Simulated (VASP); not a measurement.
# SrMg (F-43m) in VASP: notebook

The runs below take SrMg through single point, relaxation of cell and atoms, with PBE.

Everything below comes from runs of VASP 6.6.1. Logs are shortened: lines on timing, memory, paths and dates and some standing lists are left out, and cuts for length are marked.

## (1) The cell of the first run

It takes space group F-43m (No. 216, cubic). Conventional cell: a = 7.888 Å, b = 7.888 Å, c = 7.888 Å, α = 90.00°, β = 90.00°, γ = 90.00°. Within 4.5 Å of Sr (site symmetry -43m) lie 4 Mg at 3.42 Å. Mg (site symmetry -43m) has 4 Sr at 3.42 Å within 4.5 Å.

## (2) Single point, PBE

File INCAR:

```
  PREC = Accurate
  ENCUT = 600
  EDIFF = 1E-6
  ISMEAR = -1
  SIGMA = 0.1
  LREAL = F
  LASPH = T
  NELM = 120
  ALGO = Normal
  ISIF = 2
  LWAVE = F
  LCHARG = T
  GGA = PE
  LELF = T
  LVHAR = T
  NBANDS = 13
  GGA_COMPAT = F
```

File KPOINTS:

```
Automatic mesh
0
Gamma
  5 5 5
```

File POSCAR:

```
SrMg
1.0
    0.0000000000      3.9441889953      3.9441889953
    3.9441889953      0.0000000000      3.9441889953
    3.9441889953      3.9441889953      0.0000000000
Sr Mg
1 1
Direct
    0.0000000000      0.0000000000      0.0000000000
    0.2500000000      0.2500000000      0.2500000000
```

Potentials or basis: VASP PAW PBE potentials, release 64 (Sr_sv, Mg).

The run is started by

```sh
> cat potpaw_PBE.64/Sr_sv/POTCAR potpaw_PBE.64/Mg/POTCAR > POTCAR
> mpirun -np 1 vasp_std > vasp.out
```

OUTCAR:

```text
PREC = Accurate
   ENCUT = 600
   EDIFF = 1E-6
   ISMEAR = -1
   LREAL = F
   LASPH = T
   NELM = 120
   ISIF = 2
   GGA = PE

 ion  position               nearest neighbor table
   1  0.000  0.000  0.000-   2 3.42   2 3.42   2 3.42   2 3.42
   2  0.250  0.250  0.250-   1 3.42   1 3.42   1 3.42   1 3.42

  LATTYP: Found a face centered cubic cell.
 ALAT       =     7.8883779906

  Lattice vectors:

 A1 = (   0.0000000000,   3.9441889953,   3.9441889953)
 A2 = (   3.9441889953,   0.0000000000,   3.9441889953)
 A3 = (   3.9441889953,   3.9441889953,   0.0000000000)

Analysis of symmetry for initial positions (statically):
=====================================================================
 Subroutine PRICEL returns:
 Original cell was already a primitive cell.

 Routine SETGRP: Setting up the symmetry group for a
 face centered cubic supercell.

 Subroutine GETGRP returns: Found 24 space group operations
 (whereof 24 operations were pure point group operations)
 out of a pool of 48 trial point group operations.

The static configuration has the point symmetry T_d .

Analysis of symmetry for dynamics (positions and initial velocities):
=====================================================================
 Subroutine PRICEL returns:
 Original cell was already a primitive cell.

 Routine SETGRP: Setting up the symmetry group for a
 face centered cubic supercell.

 Subroutine GETGRP returns: Found 24 space group operations
 (whereof 24 operations were pure point group operations)
 out of a pool of 48 trial point group operations.

The dynamic configuration has the point symmetry T_d .

 Subroutine INISYM returns: Found 24 space group operations
 (whereof 24 operations are pure point group operations),
 and found     1 'primitive' translations

----------------------------------------------------------------------------------------

                                     Primitive cell

  volume of cell :     122.7166

  direct lattice vectors                    reciprocal lattice vectors
     0.000000000  3.944188995  3.944188995    -0.126768773  0.126768773  0.126768773
     3.944188995  0.000000000  3.944188995     0.126768773 -0.126768773  0.126768773
     3.944188995  3.944188995  0.000000000     0.126768773  0.126768773 -0.126768773

  length of vectors
     5.577925570  5.577925570  5.577925570     0.219569956  0.219569956  0.219569956

  position of ions in fractional coordinates (direct lattice)
     0.000000000  0.000000000  0.000000000
     0.250000000  0.250000000  0.250000000

  ion indices of the primitive-cell ions
   primitive index   ion index
                 1           1
                 2           2

----------------------------------------------------------------------------------------

 KPOINTS: Automatic mesh

Automatic generation of k-mesh.
 Grid dimensions read from file:
 generate k-points for:    5    5    5

 Generating k-lattice:

  Cartesian coordinates                     Fractional coordinates (reciprocal lattice)
    -0.025353755  0.025353755  0.025353755     0.200000000  0.000000000  0.000000000
     0.025353755 -0.025353755  0.025353755     0.000000000  0.200000000  0.000000000
     0.025353755  0.025353755 -0.025353755     0.000000000  0.000000000  0.200000000

  Length of vectors
     0.043913991  0.043913991  0.043913991

  Shift w.r.t. Gamma in fractional coordinates (k-lattice)
     0.000000000  0.000000000  0.000000000

 Subroutine IBZKPT returns following result:
 ===========================================

 Found     10 irreducible k-points:

 Following reciprocal coordinates:
            Coordinates               Weight
  0.000000  0.000000  0.000000      1.000000
  0.200000  0.000000  0.000000      8.000000
  0.400000  0.000000  0.000000      8.000000
  0.200000  0.200000  0.000000      6.000000
  0.400000  0.200000  0.000000     24.000000
 -0.400000  0.200000  0.000000     24.000000
 -0.200000  0.200000  0.000000     12.000000
  0.400000  0.400000  0.000000      6.000000
 -0.400000  0.400000  0.000000     12.000000
 -0.400000  0.400000  0.200000     24.000000
   k-points           NKPTS =     10   k-points in BZ     NKDIM =     10   number of bands    NBANDS=     13
   number of dos      NEDOS =    301   number of ions     NIONS =      2
   total plane-waves  NPLWV = 110592
   dimension x,y,z NGX =    48 NGY =   48 NGZ =   48
   dimension x,y,z NGXF=    96 NGYF=   96 NGZF=   96
   ions per type =               1   1
   NGX,Y,Z   is equivalent  to a cutoff of  14.31, 14.31, 14.31 a.u.
   NGXF,Y,Z  is equivalent  to a cutoff of  28.61, 28.61, 28.61 a.u.
 SYSTEM =  unknown system
   PREC   = accura    normal or accurate (medium, high low for compatibility)
   ISTART =      0    job   : 0-new  1-cont  2-samecut
   ICHARG =      2    charge: 1-file 2-atom 10-const
   ISPIN  =      1    spin polarized calculation?
   LNONCOLLINEAR =      F non collinear calculations
   LSORBIT =      F    spin-orbit coupling
   LASPH  =      T    aspherical Exc in radial PAW
   ENCUT  =  600.0 eV  44.10 Ry    6.64 a.u.  11.14 11.14 11.14*2*pi/ulx,y,z
   NELM   =    120;   NELMIN=  2; NELMDL= -5     # of ELM steps
   EDIFF  = 0.1E-05   stopping-criterion for ELM
   LREAL  =      F    real-space projection
   EDIFFG = 0.1E-04   stopping-criterion for IOM
   NSW    =      0    number of steps for IOM
   IBRION =     -1    ionic relax: 0-MD 1-quasi-New 2-CG
   NFREE  =      0    steps in history (QN), initial steepest desc. (CG)
   ISIF   =      2    stress and relaxation
   ISYM   =      2    0-nonsym 1-usesym 2-fastsym
   POTIM  = 0.5000    time-step for ionic-motion
   TEBEG  =    0.0;   TEEND  =   0.0 temperature during run
   PSTRESS=    0.0 pullay stress
   NELECT =      12.0000    total number of electrons
   NUPDOWN=      -1.0000    fix difference up-down
   EMIN   =  10.00;   EMAX   =-10.00  energy-range for DOS
   EFERMI =   0.00;   METHOD = LEGACY
   ISMEAR =    -1;   SIGMA  =   0.10  broadening in eV -4-tet -1-fermi 0-gaus
   EFERMI_NEDOS =   21; number of points for ismear=-14 and -15
   IALGO  =     38    algorithm
   IMIX   =      4    mixing-type and parameters
     AMIX     =   0.40;   BMIX     =  1.00
     AMIX_MAG =   1.60;   BMIX_MAG =  1.00
  volume/ion in A,a.u.               =      61.36       414.07
  Fermi-wavevector in a.u.,A,eV,Ry     =   0.754225  1.425278  7.739745  0.568855
  Thomas-Fermi vector in A             =   1.851844
   LORBIT       =      0    0 simple, 1 ext, 2 COOP (PROOUT), +10 PAW based schemes
   GGA     = PE    functional components
   LHFCALC =     F    Hartree Fock is set to
   AEXX    =    0.0000 exact exchange contribution
   IVDW    =     0    specifies the selected vdW correction
   LEPSILON=     F    determine dielectric tensor
   LRPA    =     F    only Hartree local field effects (RPA)
 non-spin polarized calculation
  energy-cutoff  :      600.00
  volume of cell :      122.72
 maximum number of plane-waves:      4117
 NGX is ok and might be reduce to    48
   NGX = 23   NGY = 23   NGZ = 23

 number of electron      12.0000000 magnetization

 Free energy of the ion-electron system (eV)
  ---------------------------------------------------
  ext. energy  EPLUGINS =         0.00000000
  ---------------------------------------------------
  free energy    TOTEN  =        -1.79893838 eV

  energy without entropy =       -1.73267950  energy(sigma->0) =       -1.76580894

 E-fermi :   0.1349     XC(G=0):  -6.2758

 val. band max:       -0.0933535298   @ k =  -0.2000   0.2000   0.0000
 cond. band min:       0.1733582830   @ k =  -0.4000   0.4000   0.2000
 fundamental gap:      0.2667118128
 Fermi energy:         0.1349044878

 k-point     1 :       0.0000    0.0000    0.0000
  band No.  band energies     occupation
      1     -36.8926      2.00000
      2     -18.8596      2.00000
      3     -18.8596      2.00000
      4     -18.8596      2.00000
      5      -3.6530      2.00000
      6       0.9100      0.00086
      7       0.9100      0.00086
      8       0.9100      0.00086
      9       2.4662      0.00000
     10       2.4662      0.00000
     11       3.6004      0.00000
     12       4.7007      0.00000
     13       4.7007      0.00000

 k-point     2 :       0.2000    0.0000    0.0000
  band No.  band energies     occupation
      1     -36.8925      2.00000
      2     -18.8630      2.00000
      3     -18.8601      2.00000
      4     -18.8601      2.00000
      5      -3.3760      2.00000
      6       0.3088      0.29896
      7       0.9906      0.00038
      8       0.9906      0.00038
      9       2.3587      0.00000
     10       2.3587      0.00000
     11       3.5186      0.00000
     12       4.3524      0.00000
     13       4.6847      0.00000

 k-point     3 :       0.4000    0.0000    0.0000
  band No.  band energies     occupation
      1     -36.8924      2.00000
      2     -18.8686      2.00000
      3     -18.8610      2.00000
      4     -18.8610      2.00000
      5      -2.7213      2.00000
      6      -0.6479      1.99920
      7       1.0356      0.00025
      8       1.0356      0.00025
      9       2.4381      0.00000
     10       2.5956      0.00000
     11       2.5956      0.00000
     12       3.8890      0.00000
     13       3.8890      0.00000
[... 81 lines left out ...]
 k-point     9 :      -0.4000    0.4000    0.0000
  band No.  band energies     occupation
      1     -36.8923      2.00000
      2     -18.8684      2.00000
      3     -18.8648      2.00000
      4     -18.8629      2.00000
      5      -2.0707      2.00000
      6      -0.6441      1.99917
      7       0.2502      0.48007
      8       1.2248      0.00004
      9       1.2427      0.00003
     10       2.4679      0.00000
     11       2.7734      0.00000
     12       3.3885      0.00000
     13       3.5021      0.00000

 k-point    10 :      -0.4000    0.4000    0.2000
  band No.  band energies     occupation
      1     -36.8923      2.00000
      2     -18.8675      2.00000
      3     -18.8649      2.00000
      4     -18.8628      2.00000
      5      -2.2241      2.00000
      6      -0.4237      1.99253
      7       0.1734      0.81007
      8       0.8032      0.00250
      9       1.7274      0.00000
     10       2.4553      0.00000
     11       2.8701      0.00000
     12       3.3975      0.00000
     13       3.8654      0.00000

------------------------ aborting loop because EDIFF is reached ----------------------------------------

  FORCE on cell =-STRESS in cart. coord.  units (eV):
  Direction    XX          YY          ZZ          XY          YZ          ZX
  --------------------------------------------------------------------------------------
  -------------------------------------------------------------------------------------
  Total        0.0007660      0.0007660      0.0007660      0.0000000      0.0000000      0.0000000
  in kB        0.0100003      0.0100003      0.0100003      0.0000000      0.0000000      0.0000000
  external PRESSURE =       0.0100003 kB  Pullay stress =       0.0000000 kB

 VOLUME and BASIS-vectors are now :
 -----------------------------------------------------------------------------
  energy-cutoff  :      600.00
  volume of cell :      122.72
      direct lattice vectors                 reciprocal lattice vectors
     0.000000000  3.944188995  3.944188995    -0.126768773  0.126768773  0.126768773
     3.944188995  0.000000000  3.944188995     0.126768773 -0.126768773  0.126768773
     3.944188995  3.944188995  0.000000000     0.126768773  0.126768773 -0.126768773

 POSITION                                       TOTAL-FORCE (eV/Angst)
 -----------------------------------------------------------------------------------
      0.00000      0.00000      0.00000         0.000000      0.000000      0.000000
      1.97209      1.97209      1.97209        -0.000000     -0.000000     -0.000000
 -----------------------------------------------------------------------------------
    total drift:                                0.000000      0.000000      0.000000

  FREE ENERGIE OF THE ION-ELECTRON SYSTEM (eV)
  ---------------------------------------------------
  free  energy   TOTEN  =        -1.7989383800 eV

  energy  without entropy=       -1.7326795049  energy(sigma->0) =       -1.76580894
```

Run time: 37 s. Hardware: 1 thread of Intel Xeon 8259CL, shared host; peak memory 0.3 GiB.

What came out:

```
Free energy            : -1.7989 eV
Pressure               : 0.0 GPa
Band gap on the k mesh : zero (bands 6 and 7 overlap by 0.74 eV)
```

Levels at points of the mesh, in eV from the Fermi level:
```
           k point  band 2  band 3  band 4  band 5  band 6  band 7  band 8  band 9  band 10  band 11
(0.00, 0.00, 0.00)  -18.99  -18.99  -18.99   -3.79    0.78    0.78    0.78    2.33     2.33     3.47
```

## (3) Relaxation of cell and atoms, PBE

This run uses another cell than the first one, of 52.31 Å³/atom.

File INCAR:

```
  PREC = Accurate
  ENCUT = 600
  EDIFF = 1E-7
  ISMEAR = -1
  SIGMA = 0.1
  LREAL = False
  LASPH = True
  NELM = 120
  ALGO = Normal
  ISIF = 3
  LWAVE = False
  LCHARG = False
  GGA = PE
  IBRION = 2
  NSW = 80
  EDIFFG = -0.03
  GGA_COMPAT = False
  NELMIN = 4
```

File KPOINTS:

```
regular mesh
0
Gamma
  5 5 5
```

File POSCAR:

```
SrMg
1.0
    0.0000000000      3.7400000000      3.7400000000
    3.7400000000      0.0000000000      3.7400000000
    3.7400000000      3.7400000000      0.0000000000
Sr Mg
1 1
Direct
    0.0000000000      0.0000000000      0.0000000000
    0.2500000000      0.2500000000      0.2500000000
```

Potentials or basis: VASP PAW PBE potentials, release 64 (Sr_sv, Mg).

The run is started by

```sh
> cat potpaw_PBE.64/Sr_sv/POTCAR potpaw_PBE.64/Mg/POTCAR > POTCAR
> mpirun -np 1 vasp_std > vasp.out
```

OUTCAR:

```text
PREC = Accurate
   ENCUT = 600
   EDIFF = 1E-7
   ISMEAR = -1
   LREAL = False
   LASPH = True
   NELM = 120
   ISIF = 3
   GGA = PE
   IBRION = 2
   NSW = 80
   EDIFFG = -0.03
   NELMIN = 4

 ion  position               nearest neighbor table
   1  0.000  0.000  0.000-   2 3.24   2 3.24   2 3.24   2 3.24
   2  0.250  0.250  0.250-   1 3.24   1 3.24   1 3.24   1 3.24

  LATTYP: Found a face centered cubic cell.
 ALAT       =     7.4800000000

  Lattice vectors:

 A1 = (   0.0000000000,   3.7400000000,   3.7400000000)
 A2 = (   3.7400000000,   0.0000000000,   3.7400000000)
 A3 = (   3.7400000000,   3.7400000000,   0.0000000000)

Analysis of symmetry for initial positions (statically):
=====================================================================
 Subroutine PRICEL returns:
 Original cell was already a primitive cell.

 Routine SETGRP: Setting up the symmetry group for a
 face centered cubic supercell.

 Subroutine GETGRP returns: Found 24 space group operations
[... 138 lines left out ...]
 NGX is ok and might be reduce to    42
   NGX = 21   NGY = 21   NGZ = 21

--------------------------------------- Ionic step        1  -------------------------------------------

 number of electron      12.0000000 magnetization

 Free energy of the ion-electron system (eV)
  ---------------------------------------------------
  ext. energy  EPLUGINS =         0.00000000
  ---------------------------------------------------
  free energy    TOTEN  =        -1.72515215 eV

  energy without entropy =       -1.66088932  energy(sigma->0) =       -1.69302073

------------------------ aborting loop because EDIFF is reached ----------------------------------------

  FORCE on cell =-STRESS in cart. coord.  units (eV):
  Direction    XX          YY          ZZ          XY          YZ          ZX
  --------------------------------------------------------------------------------------
  -------------------------------------------------------------------------------------
  Total        0.9634688      0.9634688      0.9634688     -0.0000000     -0.0000000      0.0000000
  in kB       14.7537841     14.7537841     14.7537841     -0.0000000     -0.0000000      0.0000000
  external PRESSURE =      14.7537841 kB  Pullay stress =       0.0000000 kB
[... 95 lines left out ...]
--------------------------------------- Ionic step        4  -------------------------------------------

 number of electron      12.0000000 magnetization

 Free energy of the ion-electron system (eV)
  ---------------------------------------------------
  ext. energy  EPLUGINS =         0.00000000
  ---------------------------------------------------
  free energy    TOTEN  =        -1.79873635 eV

  energy without entropy =       -1.73248260  energy(sigma->0) =       -1.76560948

 E-fermi :   0.1367     XC(G=0):  -6.2779

 val. band max:       -0.0915244123   @ k =  -0.2000   0.2000   0.0000
 cond. band min:       0.1750595784   @ k =  -0.4000   0.4000   0.2000
 fundamental gap:      0.2665839907
 Fermi energy:         0.1366736459

 k-point     1 :       0.0000    0.0000    0.0000
  band No.  band energies     occupation
      1     -36.8902      2.00000
      2     -18.8574      2.00000
      3     -18.8574      2.00000
      4     -18.8574      2.00000
      5      -3.6523      2.00000
      6       0.9118      0.00086
      7       0.9118      0.00086
      8       0.9118      0.00086
      9       2.4684      0.00000
     10       2.4684      0.00000
[... 144 lines left out ...]
  FREE ENERGIE OF THE ION-ELECTRON SYSTEM (eV)
  ---------------------------------------------------
  free  energy   TOTEN  =        -1.7987363505 eV

  energy  without entropy=       -1.7324826039  energy(sigma->0) =       -1.76560948

 reached required accuracy - stopping structural energy minimisation
```

OSZICAR:

```text
N       E                     dE             d eps       ncg     rms          rms(c)
DAV:   1     0.593768977507E+02    0.59377E+02   -0.51591E+03   200   0.107E+03
DAV:   2     0.263700637750E+01   -0.56740E+02   -0.55859E+02   228   0.182E+02
DAV:   3    -0.144678751470E+01   -0.40838E+01   -0.40462E+01   286   0.426E+01
[... 41 lines left out ...]
DAV:   6    -0.179873603516E+01   -0.42445E-05   -0.35715E-05   240   0.538E-02    0.929E-03
DAV:   7    -0.179873581464E+01    0.22053E-06   -0.28613E-06   284   0.128E-02    0.337E-03
DAV:   8    -0.179873617033E+01   -0.35569E-06   -0.63151E-07   292   0.321E-03    0.206E-03
DAV:   9    -0.179873629614E+01   -0.12581E-06   -0.33723E-08   116   0.225E-03    0.393E-04
DAV:  10    -0.179873635050E+01   -0.54356E-07   -0.13858E-08   112   0.109E-03
   4 F= -.17987364E+01 E0= -.17656095E+01  d E =-.735842E-01
```

It took 77 s on 1 thread of Intel Xeon 8259CL, shared host; peak memory 0.27 GiB.

Results:

```
Free energy                           : -1.7987 eV
Relaxed volume                        : 61.31 Å³/atom
Relaxed cell                          : a = 5.577 Å, b = 5.577 Å, c = 5.577 Å, α = 60.00°, β = 60.00°, γ = 60.00°
Space group after relaxing (to 0.1 Å) : F-43m (No. 216)
Energy gained by relaxing             : 36.8 meV/atom
Ionic steps                           : 4
Pressure after relaxing               : 0.0 GPa
Band gap on the k mesh                : zero (bands 6 and 7 overlap by 0.74 eV)
```

Step by step:
```csv
step,energy change (eV),largest force (eV/Å),pressure (GPa),volume (Å³)
1,0.0000,0.0000,1.48,104.63
2,-0.0507,0.0000,0.74,112.09
3,-0.0732,0.0000,0.09,121.25
4,-0.0736,0.0000,0.01,122.63
```

Final structure:
```
Sr Mg
1.0
     0.00000    3.94325    3.94325
     3.94325    0.00000    3.94325
     3.94325    3.94325    0.00000
Sr Mg
1 1
Direct
  0.00000 0.00000 0.00000
  0.25000 0.25000 0.25000
```

Levels at points of the mesh, in eV from the Fermi level:
```csv
k point,band 4,band 5,band 6,band 7,band 8,band 9
"(0.00, 0.00, 0.00)",-18.99,-3.79,0.78,0.78,0.78,2.33
```

Caveat: the volume moved by over 15 % at a fixed basis, so the end points are rough.

The gap in the log of VASP goes by the Fermi energy; the results here count the filled bands.